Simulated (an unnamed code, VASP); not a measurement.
# Mo8CN (CN/Mo(110)) in two plane-wave programs, part 3 of 3

Aim: how closely do two programs agree when they are given the same cell, functional and k mesh? Of the first pair: The structure shown is the start of the unnamed-code relaxation below; VASP solves that cell, so the two are compared at the walk's first step.

VASP 6.6.1 and the unnamed code.

So far. Step 4 (Differences): The forces differ by 97 meV/Å r.m.s., which is 19.8 % of the r.m.s. force of 0.490 eV/Å (both taken over all components). Where the cell holds vacuum, a pressure given here is an average over it and none of the material. Step 5 (unnamed code: relaxation, PBE): This is the run of step 2 again, met here at its other cell.

## Step 6: VASP: single point, PBE, relaxed atoms in a fixed cell, pair 2

Level of this step: PBE, no spin polarisation; plane waves and PAW (Mo_sv, C, N) (VASP).

The same cell, functional, mesh and smearing now go to VASP, with its own data sets.

Input file INCAR:

```
SYSTEM = Mo8CN
PREC = Accurate
ENCUT = 520
EDIFF = 1E-06
NELM = 120
ISMEAR = -1
SIGMA = 0.1
LREAL = .FALSE.
ALGO = Normal
GGA = PE
NBANDS = 150
LASPH = .TRUE.
LORBIT = 11
LWAVE = .FALSE.
LCHARG = .FALSE.
ISIF = 2
LDIPOL = .TRUE.
IDIPOL = 3
DIPOL = 0.5 0.5 0.487
LVHAR = .TRUE.
GGA_COMPAT = .FALSE.
NELMDL = -8
KPAR = 4
```

Input file POSCAR:

```
Mo8CN
1.0
    4.4547727215     -3.1500000000      0.0000000000
    4.4547727215      3.1500000000      0.0000000000
    0.0000000000      0.0000000000     25.5382781114
Mo C N
16 2 2
Direct
    0.0000000000      0.0000000000      0.3132552620
    0.2500000000      0.2500000000      0.4004728242
    0.0000000000      0.0000000000      0.4865669795
    0.2500000000      0.2500000000      0.5764569741
    0.0000000000      0.5000000000      0.3132552620
    0.2500000000      0.7500000000      0.4004728242
    0.0000000000      0.5000000000      0.4903366568
    0.2500000000      0.7500000000      0.5721027471
    0.5000000000      0.0000000000      0.3132552620
    0.7500000000      0.2500000000      0.4004728242
    0.5000000000      0.0000000000      0.4903366568
    0.7500000000      0.2500000000      0.5721027471
    0.5000000000      0.5000000000      0.3132552620
    0.7500000000      0.7500000000      0.4004728242
    0.5000000000      0.5000000000      0.4865669795
    0.7500000000      0.7500000000      0.5764569741
    0.0000000000      0.0000000000      0.6338265416
    0.5000000000      0.5000000000      0.6338265416
    0.0000000000      0.0000000000      0.6806212372
    0.5000000000      0.5000000000      0.6806212372
```

Input file KPOINTS:

```
Automatic mesh
0
Gamma
6 6 1
0 0 0
```

Potentials, in the order of the species: Mo_sv, C and N (PBE family, release 64).

Started as:

```sh
mpirun -np 4 vasp_std
```

What it wrote:

```text
[banner, memory and clock lines left out]
running    4 mpi-ranks, on    1 nodes
[...]
[... a notice as in an earlier step ...]

 LDA part: xc-table for (Slater+PW92), standard interpolation
 POSCAR, INCAR and KPOINTS ok, starting setup
[...]
entering main loop
       N       E                     dE             d eps       ncg     rms          rms(c)
DAV:   1     0.267611352940E+04    0.26761E+04   -0.15127E+05  4804   0.148E+03
DAV:   2    -0.959968005525E+02   -0.27721E+04   -0.26881E+04  4448   0.452E+02
DAV:   3    -0.212577093923E+03   -0.11658E+03   -0.11208E+03  5296   0.815E+01
DAV:   4    -0.216784764666E+03   -0.42077E+01   -0.40865E+01  4960   0.120E+01
[...]
DAV:  35    -0.199426578146E+03   -0.60352E-05   -0.81624E-07  2720   0.278E-03    0.159E-03
DAV:  36    -0.199426579269E+03   -0.11227E-05   -0.30719E-07  2440   0.132E-03    0.129E-03
DAV:  37    -0.199426580159E+03   -0.89090E-06   -0.14197E-07  2336   0.784E-04
   1 F= -.19942658E+03 E0= -.19917917E+03  d E =-.494819E+00
```

Hardware: 4 MPI ranks of Intel Xeon 6975P-C (Granite Rapids), shared host.

Parts of OUTCAR (step 6):

```text
  Total      -10.8086569     -6.7085728     -3.2985050      0.0000000      0.0000000      0.0000000
  in kB      -24.1615393    -14.9962615     -7.3734378      0.0000000      0.0000000      0.0000000
  external PRESSURE =     -15.5104129 kB  Pullay stress =       0.0000000 kB

 POSITION                                       TOTAL-FORCE (eV/Angst)
 -----------------------------------------------------------------------------------
      0.00000      0.00000      8.00000         0.000000      0.000000      0.436129
      2.22739      0.00000     10.22739         0.000000      0.000000     -0.651199
      0.00000      0.00000     12.42608         0.000000      0.000000      0.008672
      2.22739      0.00000     14.72172        -0.000000      0.000000      0.029276
      2.22739      1.57500      8.00000         0.000000      0.000000      0.538300
      4.45477      1.57500     10.22739         0.000000      0.000000     -0.365524
      2.22739      1.57500     12.52235        -0.000000      0.000000     -0.010698
      4.45477      1.57500     14.61052        -0.000000      0.000000      0.001852
      2.22739     -1.57500      8.00000         0.000000      0.000000      0.538300
      4.45477     -1.57500     10.22739         0.000000      0.000000     -0.365524
      2.22739     -1.57500     12.52235        -0.000000      0.000000     -0.010698
      4.45477     -1.57500     14.61052         0.000000      0.000000      0.001852
      4.45477      0.00000      8.00000        -0.000000      0.000000      0.436129
      6.68216      0.00000     10.22739         0.000000      0.000000     -0.651199
[...]
-----------------------------------------------------------------------------------
    total drift:                               -0.000000     -0.000000      0.000393

  FREE ENERGIE OF THE ION-ELECTRON SYSTEM (eV)
  ---------------------------------------------------
  free  energy   TOTEN  =      -199.4265801594 eV

  energy  without entropy=     -198.9317608548  energy(sigma->0) =     -199.17917051

[... 2 parts as in an earlier step ...]

[... 1 further part left out ...]
[key lines of the parts left out:]
E-fermi :   1.1363
```

## Step 7: Comparison

Both answers:

```
                                   quantity  unnamed  VASP  difference
 work function, lower of the two faces (eV)    4.63  4.63        0.00
work function, higher of the two faces (eV)    7.12  7.14       -0.03
```

Forces on 10 of the 20 atoms, those with the largest forces and the largest differences (eV/Å; atoms numbered as in POSCAR):

```
atom       unnamed x, y, z          VASP x, y, z
 Mo1   0.000, 0.000, 0.457   0.000, 0.000, 0.436
 Mo2  0.000, 0.000, -0.651  0.000, 0.000, -0.651
 Mo5   0.000, 0.000, 0.559   0.000, 0.000, 0.538
 Mo9   0.000, 0.000, 0.559   0.000, 0.000, 0.538
Mo10  0.000, 0.000, -0.362  0.000, 0.000, -0.366
Mo13   0.000, 0.000, 0.457   0.000, 0.000, 0.436
Mo14  0.000, 0.000, -0.651  0.000, 0.000, -0.651
 C17   0.000, 0.000, 0.000  0.000, 0.000, -0.308
 N19  0.000, 0.000, -0.001   0.000, 0.000, 0.321
 N20  0.000, 0.000, -0.001   0.000, 0.000, 0.321
```

The forces differ by 82 meV/Å r.m.s., which is 40.1 % of the r.m.s. force of 0.203 eV/Å (both taken over all components). Where the cell holds vacuum, a pressure given here is an average over it and none of the material.

## Step 8: What came out

```json
{"r.m.s. force difference (single point, PBE, start cell, pair 1)": "20 % of the r.m.s. force", "r.m.s. force difference (single point, PBE, relaxed atoms in a fixed cell, pair 2)": "40 % of the r.m.s. force"}
```

**Reading.** The r.m.s. force difference is 40 % of the r.m.s. force (single point, PBE, relaxed atoms in a fixed cell, pair 2), beyond the 3 % picked in this series as the mark of a large difference. What causes the difference of the single point, PBE, start cell, pair 1 pair stays open here. What causes the difference of the single point, PBE, relaxed atoms in a fixed cell, pair 2 pair stays open here. How closely two codes agree says nothing of how well the functional describes the real material.

[Lines on the potential files, build, host, timing and source positions are cut from VASP's logs without a mark.]

[Logs are printed without paths, hosts, clocks, repeated set-up lines and the standing remarks that a program may print on its own settings, such as how far it seeks lower states.]

[Hosts, paths, dates, database ids (printed as entryN), source tags and the programs' standing remarks are cut or masked in the printed files.]

[VASP runs that did not converge can be left out without a line of their own.]
